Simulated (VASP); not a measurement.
MgSe (rock salt) relaxed at rising pressure, in one space group throughout; other phases were not tried. The pressures are those reached. All values below come from PBE GGA, VASP's PBE PAW potentials (set 64) (plane waves; VASP).

```
P (GPa)  V (Å³/atom)  k-mesh
-------  -----------  ------
0.03          20.838   8×8×8
5.01          19.424   9×9×9
10.00         18.381   9×9×9
19.84         16.900   9×9×9
29.98         15.811   9×9×9
```

A change of mesh leaves a small step in the series.

### Question
Fit an equation of state and predict the volume at 44.91 GPa.

### Answer
Least squares on the third-order Birch-Murnaghan form, P = (3B0/2)(y⁷ − y⁵)[1 + (3/4)(B′ − 4)(y² − 1)] with y = (V0/V)^(1/3), gives V0 = 20.847 Å³/atom, B0 = 61 GPa and B′ = 4.1, and so 14.643 Å³/atom. The run gave 14.640 Å³/atom, -0.0 % from the fit.

Pressures at which the relaxation failed are left out.

The compound is MgSe in the rock salt structure.
